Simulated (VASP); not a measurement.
# How plane-wave cutoff and PAW data sets change a VASP run on GaN

A convergence test on GaN: the plane-wave cutoff and PAW data sets. The atoms are off their equilibrium sites, so that forces can be compared too. The series runs use PBE. The plane-wave cutoff tried: ENCUT = 240; ENCUT = 300; ENCUT = 360; ENCUT = 400; ENCUT = 460; ENCUT = 520; ENCUT = 640; ENCUT = 800. The PAW data sets tried: minimal 64: Ga N; recommended 64: Ga_d N; recommended 54: Ga_d N; gw 64: Ga_d_GW N_GW; hard 64: Ga_h N_h; soft 64: Ga_d N_s. The atoms of the start are displaced at random from the sites of a F-43m cell.

Program: VASP 6.6.1. Level of theory: PBE; plane waves and PAW (Ga_d, N), in the first sound run; inputs show where later runs differ. Results are calculated unless marked as measured.

## (1) Set-up

It takes space group Cm (No. 8, monoclinic). That holds within 0.01 Å; VASP, at its tighter tolerance, finds 1 operation. The conventional cell has a = 5.520 Å, b = 3.187 Å, c = 3.187 Å, α = 90.00°, β = 125.26°, γ = 90.00°. Ga has 4 N at 1.92 to 1.98 Å nearest. N has 4 Ga at 1.92 to 1.98 Å nearest. Farther neighbours and most contacts between anions are not listed. That group holds within 0.01 Å; judged at 0.001 Å it is P1 (No. 1).

As a file:

```cif
data_structure
_symmetry_space_group_name_H-M 'Cm'
_symmetry_Int_Tables_number 8
_cell_length_a 5.5199
_cell_length_b 3.1869
_cell_length_c 3.1869
_cell_angle_alpha 90.000
_cell_angle_beta 125.264
_cell_angle_gamma 90.000
_cell_volume 45.78
loop_
_atom_site_label
_atom_site_type_symbol
_atom_site_symmetry_multiplicity
_atom_site_Wyckoff_symbol
_atom_site_fract_x
_atom_site_fract_y
_atom_site_fract_z
_atom_site_occupancy
Ga1 Ga 2 a 0.00169 0.00000 0.00643 1
N1 N 2 a 0.25069 0.00000 0.74250 1
```

## (2) Plane-wave cutoff: ENCUT = 240

The basis grows with ENCUT, and energy and stress both move with it. PBE, the usual starting point, adds the gradient of the density.

Input file INCAR:

```
SYSTEM = GaN
PREC = Accurate
ENCUT = 240
EDIFF = 1E-06
NELM = 100
ISMEAR = -1
SIGMA = 0.05
LREAL = .FALSE.
ALGO = Normal
GGA = PE
NBANDS = 15
LORBIT = 11
LWAVE = .FALSE.
LCHARG = .FALSE.
KPAR = 2
ISIF = 2
```

Input file POSCAR:

```
GaN
1.0
    0.0000000000      2.2535006075      2.2535006075
    2.2535006075      0.0000000000      2.2535006075
    2.2535006075      2.2535006075      0.0000000000
Ga N
1 1
Direct
    0.0064260000     -0.0016860000     -0.0053100000
    0.7425010000      0.7481970000      0.7566230000
```

Input file KPOINTS:

```
Automatic mesh
0
Gamma
10 10 10
0 0 0
```

PAW data sets: Ga_d and N (PBE family, release 64).

Launch:

```console
$ mpirun -np 2 vasp_std
```

Log:

```text
[banner, memory and clock lines left out]
running    2 mpi-ranks, on    1 nodes
 distrk:  each k-point on    1 cores,    2 groups
 distr:  one band on    1 cores,    1 groups

 POSCAR found type information on POSCAR GaN
 POSCAR found :  2 types and       2 ions
 LDA part: xc-table for (Slater+PW92), standard interpolation
 POSCAR, INCAR and KPOINTS ok, starting setup
 FFT: planning ... GRIDC
 FFT: planning ... GRID_SOFT
 FFT: planning ... GRID
 WAVECAR not read
 entering main loop
       N       E                     dE             d eps       ncg     rms          rms(c)
DAV:   1     0.541135197521E+02    0.54114E+02   -0.64965E+03 16126   0.137E+03
DAV:   2    -0.105047548649E+02   -0.64618E+02   -0.61947E+02 17444   0.232E+02
DAV:   3    -0.134545389184E+02   -0.29498E+01   -0.29441E+01 17031   0.486E+01
DAV:   4    -0.134751638397E+02   -0.20625E-01   -0.20624E-01 19143   0.416E+00
DAV:   5    -0.134753974838E+02   -0.23364E-03   -0.23364E-03 17676   0.403E-01    0.668E+00
DAV:   6    -0.121833413379E+02    0.12921E+01   -0.28041E+00 22701   0.308E+01    0.363E+00
DAV:   7    -0.121590540318E+02    0.24287E-01   -0.13811E-01 16926   0.306E+00    0.215E+00
DAV:   8    -0.121440103263E+02    0.15044E-01   -0.22593E-02 16471   0.164E+00    0.333E-01
DAV:   9    -0.121436559324E+02    0.35439E-03   -0.37832E-03 20572   0.152E+00    0.928E-02
DAV:  10    -0.121437362663E+02   -0.80334E-04   -0.86032E-04 18718   0.542E-01    0.359E-02
DAV:  11    -0.121437074727E+02    0.28794E-04   -0.15732E-04 18224   0.172E-01    0.169E-02
DAV:  12    -0.121437098680E+02   -0.23953E-05   -0.16036E-05 18692   0.485E-02    0.401E-03
DAV:  13    -0.121437097476E+02    0.12041E-06   -0.92072E-07 14638   0.771E-03
   1 F= -.12143710E+02 E0= -.12143710E+02  d E =-.300828E-07
```

Elapsed: 7.4 s, on 2 MPI ranks of Intel Xeon 6975P-C (Granite Rapids), shared host; peak memory 0.3 GiB; 14 s of CPU time.

Lines that name or quote the potential files are left out of all logs, and their timing lines are given in words.

Parts of OUTCAR (step 2):

```text
ion  position               nearest neighbor table
   1  0.006  0.998  0.995-   2 1.92   2 1.95   2 1.96   2 1.98
   2  0.743  0.748  0.757-   1 1.92   1 1.95   1 1.96   1 1.98

  LATTYP: Found a face centered cubic cell.
 ALAT       =     4.5070012150

 Subroutine GETGRP returns: Found  1 space group operations
 (whereof  1 operations were pure point group operations)

The static configuration has the point symmetry C_1 .

 Found    504 irreducible k-points:

   k-points           NKPTS =    504   k-points in BZ     NKDIM =    504   number of bands    NBANDS=     15

   dimension x,y,z NGX =    16 NGY =   16 NGZ =   16
   dimension x,y,z NGXF=    32 NGYF=   32 NGZF=   32

   ENCUT  =  240.0 eV  17.64 Ry    4.20 a.u.   4.03  4.03  4.03*2*pi/ulx,y,z

   NELECT =      18.0000    total number of electrons

 k-points in reciprocal lattice and weights: Automatic mesh
   0.00000000  0.00000000  0.00000000       0.001
   0.10000000  0.00000000  0.00000000       0.002
   0.00000000  0.10000000  0.00000000       0.002
   0.00000000  0.00000000  0.10000000       0.002
   0.10000000  0.10000000  0.10000000       0.002
   0.20000000  0.00000000  0.00000000       0.002
   0.00000000  0.20000000  0.00000000       0.002
   0.00000000  0.00000000  0.20000000       0.002
   0.20000000  0.20000000  0.20000000       0.002
[...]
-0.30000000  0.20000000  0.50000000       0.002
   0.20000000  0.50000000 -0.30000000       0.002

 average (electrostatic) potential at core
       1 -63.5456       2 -63.2833

 E-fermi :   6.1931

 k-point     1 :       0.0000    0.0000    0.0000
  band No.  band energies     occupation
    ...
      5      -7.8925      2.00000
      6      -7.8919      2.00000
      7       5.4006      2.00000
      8       5.5044      2.00000
      9       5.5678      1.99999
     10       6.7640      0.00002
     11      15.5553      0.00000
     12      15.6005      0.00000
     13      15.6939      0.00000
     14      22.9342      0.00000
    ...

 k-point     2 :       0.1000    0.0000    0.0000
  band No.  band energies     occupation
    ...
      5      -7.8910      2.00000
      6      -7.8906      2.00000
      7       4.2173      2.00000
      8       5.4012      2.00000
      9       5.4679      2.00000
     10       7.7634      0.00000
     11      15.2285      0.00000
     12      15.7370      0.00000
     13      15.7974      0.00000
     14      22.8212      0.00000
    ...

 k-point     3 :       0.0000    0.1000    0.0000
  band No.  band energies     occupation
    ...
      5      -7.8909      2.00000
      6      -7.8905      2.00000
      7       4.2867      2.00000
      8       5.3239      2.00000
      9       5.4699      2.00000
     10       7.7820      0.00000
     11      15.1394      0.00000
     12      15.7178      0.00000
     13      15.8803      0.00000
     14      22.8447      0.00000
    ...

  Total       -6.5888530     -6.5742086     -6.5943894     -0.3135391      0.2652604     -0.0744221
  in kB     -461.2298055   -460.2046741   -461.6173663    -21.9482173     18.5686315     -5.2096621
  external PRESSURE =    -461.0172820 kB  Pullay stress =       0.0000000 kB

  energy-cutoff  :      240.00
  volume of cell :       22.89
      direct lattice vectors                 reciprocal lattice vectors
     0.000000000  2.253500607  2.253500607    -0.221877020  0.221877020  0.221877020
     2.253500607  0.000000000  2.253500607     0.221877020 -0.221877020  0.221877020
     2.253500607  2.253500607  0.000000000     0.221877020  0.221877020 -0.221877020

 POSITION                                       TOTAL-FORCE (eV/Angst)
 -----------------------------------------------------------------------------------
      4.49124      2.25602      2.26418         0.349754     -0.103986     -0.413167
      3.39111      3.37828      3.35929        -0.349754      0.103986      0.413167
 -----------------------------------------------------------------------------------
    total drift:                               -0.004133      0.000922      0.001658

  FREE ENERGIE OF THE ION-ELECTRON SYSTEM (eV)
  ---------------------------------------------------
  free  energy   TOTEN  =       -12.1437097476 eV

  energy  without entropy=      -12.1437097175  energy(sigma->0) =      -12.14370973

 total charge
# of ion       s       p       d       tot
------------------------------------------
    1        0.796   0.936  10.194  11.926
    2        1.321   2.234   0.000   3.555
--------------------------------------------------
tot          2.117   3.170  10.194  15.481

[... 3 further parts left out ...]
```

The gap is read on the k-mesh alone, so it is an upper bound where the band edges lie off the mesh. Spin-orbit coupling is off here; it would split degenerate levels.

This step gave:

| Quantity | Value |
| --- | --- |
| SCF cycles | 13 |
| electrons | 18 |
| bands | 15 |
| irreducible k-points | 504 |
| symmetry operations | 1 |
| free energy (TOTEN) | -12.14 eV |
| Fermi energy | 6.193 eV |
| pressure | -46.10 GPa |
| metallic | no |
| valence top at k | 0, 0, 0 |
| conduction bottom at k | 0, 0, 0 |
| least direct gap at k | 0, 0, 0 |
| gap on the k-mesh | 1.196 eV |
| least direct gap on the k-mesh | 1.196 eV |

The series starts at -6.0719 eV an atom and -46.10 GPa, after 13 cycles in 7.4 s.

## (3) Plane-wave cutoff: ENCUT = 300

INCAR, as its differences from that of step 2:

```diff
@@ -2,3 +2,3 @@
 PREC = Accurate
-ENCUT = 240
+ENCUT = 300
 EDIFF = 1E-06
```

POSCAR is that of step 2.

KPOINTS is that of step 2.

Launch:

```console
$ mpirun -np 2 vasp_std
```

Log:

```text
[... set-up lines as in an earlier step ...]
 entering main loop
       N       E                     dE             d eps       ncg     rms          rms(c)
DAV:   1     0.634243567060E+02    0.63424E+02   -0.71792E+03 16244   0.161E+03
DAV:   2    -0.992091227513E+01   -0.73345E+02   -0.69612E+02 17297   0.262E+02
DAV:   3    -0.138678943151E+02   -0.39470E+01   -0.39359E+01 17017   0.585E+01
DAV:   4    -0.139036798488E+02   -0.35786E-01   -0.35782E-01 19144   0.578E+00
[...]
DAV:  11    -0.121398939201E+02    0.79281E-04   -0.29952E-04 21249   0.275E-01    0.171E-02
DAV:  12    -0.121398988046E+02   -0.48845E-05   -0.26154E-05 17946   0.704E-02    0.121E-02
DAV:  13    -0.121398986575E+02    0.14701E-06   -0.18326E-06 17748   0.112E-02
   1 F= -.12139899E+02 E0= -.12139899E+02  d E =-.108938E-08
```

It took 16 s on 2 MPI ranks; peak memory 0.34 GiB; 30 s of CPU time.

Parts of OUTCAR (step 3):

```text
  Total       -1.8805257     -1.8664319     -1.8860182     -0.2893415      0.2455658     -0.0732333
  in kB     -131.6396844   -130.6530927   -132.0241645    -20.2543505     17.1899856     -5.1264454
  external PRESSURE =    -131.4389805 kB  Pullay stress =       0.0000000 kB

 POSITION                                       TOTAL-FORCE (eV/Angst)
 -----------------------------------------------------------------------------------
      4.49124      2.25602      2.26418         0.336086     -0.101501     -0.395139
      3.39111      3.37828      3.35929        -0.336086      0.101501      0.395139
 -----------------------------------------------------------------------------------
    total drift:                                0.002755     -0.000586     -0.001961

  FREE ENERGIE OF THE ION-ELECTRON SYSTEM (eV)
  ---------------------------------------------------
  free  energy   TOTEN  =       -12.1398986575 eV

  energy  without entropy=      -12.1398986565  energy(sigma->0) =      -12.13989866

[... 1 part as in an earlier step ...]

[... 2 further parts left out ...]
[key lines of the parts left out:]
E-fermi :   6.1762
```

Against the run before the energy moves by +1.91 meV an atom and the pressure by +32.96 GPa, after 13 cycles in 16 s.

## (4) Plane-wave cutoff: ENCUT = 360

INCAR, as its differences from that of step 3:

```diff
@@ -2,3 +2,3 @@
 PREC = Accurate
-ENCUT = 300
+ENCUT = 360
 EDIFF = 1E-06
```

POSCAR is that of step 3.

KPOINTS is that of step 3.

Launch:

```console
$ mpirun -np 2 vasp_std
```

Log:

```text
[... set-up lines as in an earlier step ...]
 entering main loop
       N       E                     dE             d eps       ncg     rms          rms(c)
DAV:   1     0.677206767345E+02    0.67721E+02   -0.78947E+03 16706   0.177E+03
DAV:   2    -0.957771454719E+01   -0.77298E+02   -0.73197E+02 17507   0.283E+02
DAV:   3    -0.140123300341E+02   -0.44346E+01   -0.44204E+01 17094   0.631E+01
DAV:   4    -0.140577576982E+02   -0.45428E-01   -0.45422E-01 19203   0.675E+00
[...]
DAV:  11    -0.121164309617E+02    0.10070E-03   -0.33776E-04 22260   0.300E-01    0.130E-02
DAV:  12    -0.121164369401E+02   -0.59784E-05   -0.29301E-05 17751   0.658E-02    0.121E-02
DAV:  13    -0.121164367528E+02    0.18731E-06   -0.14162E-06 17571   0.116E-02
   1 F= -.12116437E+02 E0= -.12116437E+02  d E =-.574983E-09
```

Elapsed: 19 s, on 2 MPI ranks; peak memory 0.4 GiB; 37 s of CPU time.

From OUTCAR (step 4):

```text
  Total       -0.3286450     -0.3148700     -0.3343666     -0.2791490      0.2366528     -0.0707010
  in kB      -23.0056528    -22.0413837    -23.4061775    -19.5408551     16.5660613     -4.9491812
  external PRESSURE =     -22.8177380 kB  Pullay stress =       0.0000000 kB

 POSITION                                       TOTAL-FORCE (eV/Angst)
 -----------------------------------------------------------------------------------
      4.49124      2.25602      2.26418         0.336286     -0.100940     -0.396592
      3.39111      3.37828      3.35929        -0.336286      0.100940      0.396592
 -----------------------------------------------------------------------------------
    total drift:                               -0.000732      0.000121      0.000017

  FREE ENERGIE OF THE ION-ELECTRON SYSTEM (eV)
  ---------------------------------------------------
  free  energy   TOTEN  =       -12.1164367528 eV

  energy  without entropy=      -12.1164367522  energy(sigma->0) =      -12.11643675

[... 1 part as in an earlier step ...]

[... 2 further parts left out ...]
[key lines of the parts left out:]
E-fermi :   6.2031
```

Against the run before the energy moves by +11.73 meV an atom and the pressure by +10.86 GPa, after 13 cycles in 19 s.

## (5) Plane-wave cutoff: ENCUT = 400

INCAR, as its differences from that of step 4:

```diff
@@ -2,3 +2,3 @@
 PREC = Accurate
-ENCUT = 360
+ENCUT = 400
 EDIFF = 1E-06
```

POSCAR is that of step 4.

KPOINTS is that of step 4.

Launch:

```console
$ mpirun -np 2 vasp_std
```

Log:

```text
[... set-up lines as in an earlier step ...]
 entering main loop
       N       E                     dE             d eps       ncg     rms          rms(c)
DAV:   1     0.727234096512E+02    0.72723E+02   -0.82837E+03 16717   0.186E+03
DAV:   2    -0.914089256766E+01   -0.81864E+02   -0.77128E+02 17374   0.298E+02
DAV:   3    -0.140591639382E+02   -0.49183E+01   -0.49010E+01 16975   0.667E+01
DAV:   4    -0.141140715995E+02   -0.54908E-01   -0.54899E-01 19232   0.754E+00
[...]
DAV:  11    -0.121292041061E+02    0.10735E-03   -0.34588E-04 22029   0.305E-01    0.103E-02
DAV:  12    -0.121292103086E+02   -0.62025E-05   -0.31621E-05 17403   0.636E-02    0.113E-02
DAV:  13    -0.121292101177E+02    0.19099E-06   -0.11828E-06 17734   0.119E-02
   1 F= -.12129210E+02 E0= -.12129210E+02  d E =-.445891E-09
```

It took 21 s on 2 MPI ranks; peak memory 0.45 GiB; 39 s of CPU time.

Parts of OUTCAR (step 5):

```text
  Total        0.2448449      0.2581349      0.2390891     -0.2773029      0.2351537     -0.0704780
  in kB       17.1395163     18.0698410     16.7366045    -19.4116308     16.4611205     -4.9335665
  external PRESSURE =      17.3153206 kB  Pullay stress =       0.0000000 kB

 POSITION                                       TOTAL-FORCE (eV/Angst)
 -----------------------------------------------------------------------------------
      4.49124      2.25602      2.26418         0.336160     -0.100792     -0.396245
      3.39111      3.37828      3.35929        -0.336160      0.100792      0.396245
 -----------------------------------------------------------------------------------
    total drift:                               -0.000035     -0.000022      0.000063

  FREE ENERGIE OF THE ION-ELECTRON SYSTEM (eV)
  ---------------------------------------------------
  free  energy   TOTEN  =       -12.1292101177 eV

  energy  without entropy=      -12.1292101172  energy(sigma->0) =      -12.12921012

[... 1 part as in an earlier step ...]

[... 2 further parts left out ...]
[key lines of the parts left out:]
E-fermi :   6.2105
```

Against the run before the energy moves by -6.39 meV an atom and the pressure by +4.01 GPa, after 13 cycles in 21 s.

## (6) Plane-wave cutoff: ENCUT = 460

INCAR, as its differences from that of step 5:

```diff
@@ -2,3 +2,3 @@
 PREC = Accurate
-ENCUT = 400
+ENCUT = 460
 EDIFF = 1E-06
```

POSCAR is that of step 5.

KPOINTS is that of step 5.

Launch:

```console
$ mpirun -np 2 vasp_std
```

Log:

```text
[... set-up lines as in an earlier step ...]
 entering main loop
       N       E                     dE             d eps       ncg     rms          rms(c)
DAV:   1     0.793340462228E+02    0.79334E+02   -0.89073E+03 16689   0.202E+03
DAV:   2    -0.852015154833E+01   -0.87854E+02   -0.82493E+02 17417   0.321E+02
DAV:   3    -0.140695334860E+02   -0.55494E+01   -0.55265E+01 16961   0.713E+01
DAV:   4    -0.141366660390E+02   -0.67133E-01   -0.67116E-01 19309   0.845E+00
[...]
DAV:  11    -0.121312790392E+02    0.99980E-04   -0.31658E-04 22169   0.290E-01    0.798E-03
DAV:  12    -0.121312850757E+02   -0.60364E-05   -0.31220E-05 17286   0.592E-02    0.999E-03
DAV:  13    -0.121312848763E+02    0.19935E-06   -0.88186E-07 15340   0.114E-02
   1 F= -.12131285E+02 E0= -.12131285E+02  d E =-.396889E-09
```

The job ended after 21 s (2 MPI ranks; peak memory 0.49 GiB).

OUTCAR, selected parts (step 6):

```text
  Total        0.6615673      0.6748090      0.6558273     -0.2753803      0.2335336     -0.0701364
  in kB       46.3107254     47.2376632     45.9089134    -19.2770413     16.3477126     -4.9096533
  external PRESSURE =      46.4857673 kB  Pullay stress =       0.0000000 kB

 POSITION                                       TOTAL-FORCE (eV/Angst)
 -----------------------------------------------------------------------------------
      4.49124      2.25602      2.26418         0.336085     -0.100734     -0.396160
      3.39111      3.37828      3.35929        -0.336085      0.100734      0.396160
 -----------------------------------------------------------------------------------
    total drift:                               -0.000030     -0.000020      0.000064

  FREE ENERGIE OF THE ION-ELECTRON SYSTEM (eV)
  ---------------------------------------------------
  free  energy   TOTEN  =       -12.1312848763 eV

  energy  without entropy=      -12.1312848759  energy(sigma->0) =      -12.13128488

[... 1 part as in an earlier step ...]

[... 2 further parts left out ...]
[key lines of the parts left out:]
E-fermi :   6.2127
```

Against the run before the energy moves by -1.04 meV an atom and the pressure by +2.92 GPa, after 13 cycles in 21 s.

[end of part 1 of 3]

[Lines on the potential files, build, host, timing and source positions are cut from VASP's logs without a mark.]

[Logs are printed without paths, hosts, clocks, repeated set-up lines and the standing remarks that a program may print on its own settings, such as how far it seeks lower states.]

[Hosts, paths, dates, database ids (printed as entryN), source tags and the programs' standing remarks are cut or masked in the printed files.]

[A measured line is paired with the nearest computed mode of its activity, which favours agreement.]

[In band tables of VASP the shares of atoms and orbitals are scaled to a sum of 1 inside the atoms' spheres.]
